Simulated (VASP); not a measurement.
A 71-atom supercell of ZnO (wurtzite) holds F on the O site with a neighbouring Zn vacancy in charge state -1. It is relaxed twice, with the total moment held at 0 and at 2 μB. The numbers are results of PBE GGA, VASP's PBE PAW potentials (set 64) (plane waves; VASP), not measurements. Numerical set-up: PREC = Normal, LREAL = Auto, ISYM = 0, NELECT = 638.0, EDIFF = 1E-5, 400 eV cut-off, 1×1×1 Γ-centred mesh, Gaussian smearing of 0.050 eV, potentials Zn O F.

The cell is charged, with a uniform compensating background. The supercell is sampled at Γ alone, which is coarse: total energies, pressure and levels can be off, energies of defects by several tenths of an eV.

Q: Which spin state lies lower, and by how much?

A: The state with 0 μB lies lower, by 0.61 eV.

The cell is a supercell with a defect, built from ZnO (wurtzite).
